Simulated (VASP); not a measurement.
Data:

```xyz
2
Lattice="2.9426 0.0000 0.0000 0.0000 3.0217 0.0000 0.0000 0.0000 2.8631" Properties=species:S:1:pos:R:3 pbc="T T T"
Zn     1.4713     1.5108     1.4315
Cu     0.0830     0.0000     0.0000
```

These are PBE GGA, VASP's PBE PAW potentials (set 64) (plane waves; VASP) values and carry that method's errors. Numerical set-up: 400 eV cut-off, 11×11×11 Γ-centred mesh, first-order Methfessel-Paxton smearing of 0.10 eV, potentials Zn Cu.

Problem. Give the force on each atom (eV/Å).

Solution. 
```json
[
 {"atom": "Zn1", "Fx": "0.404", "Fy": "0.000", "Fz": "0.000"},
 {"atom": "Cu2", "Fx": "-0.404", "Fy": "0.000", "Fz": "0.000"}
]
```

Problem. Give the stress tensor in GPa (positive for a compressed cell).

Solution. 
```
2.94  0.00  0.00
0.00  1.37  0.00
0.00  0.00  3.94
```
The pressure is its mean diagonal, 2.75 GPa.

The compound is CuZn in the CsCl type structure. The cell was not relaxed at this level, atoms are displaced from their ideal sites. The electron count is odd and the run is not spin-polarised, which forces a metal.
